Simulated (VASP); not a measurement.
```yaml
crystal:
  lattice:
    - [3.73847, -3.68998, 0.00000]
    - [3.73847, 3.68998, 0.00000]
    - [0.00000, 0.00000, 4.30456]
  atoms:
    - { symbol: Cu, position: [0.41803, 0.58197, 0.75000] }
    - { symbol: Cu, position: [0.58197, 0.41803, 0.25000] }
    - { symbol: I, position: [0.77139, 0.22861, 0.75000] }
    - { symbol: I, position: [0.22861, 0.77139, 0.25000] }
```

Calculation: r2SCAN meta-GGA, VASP's PBE PAW potentials (set 64) (plane waves; VASP). Run with 400 eV cut-off, 5×5×6 Γ-centred mesh, tetrahedra with Blöchl corrections, potentials Cu I.

The cores are frozen, which limits the accuracy of field gradients.

Q: Give the principal components of the electric field gradient (V/Å²) and the asymmetry η at each nucleus.

A: 
```tsv
atom	Vxx	Vyy	Vzz	η
Cu1	-40.7	-14.1	54.8	0.49
Cu2	-40.7	-14.1	54.8	0.49
I3	278.8	94.3	-373.1	0.49
I4	278.8	94.3	-373.1	0.49
```

The structure comes from a computed database's CuI entry (Cmcm); how it stands against other phases isn't given here. It was relaxed first.
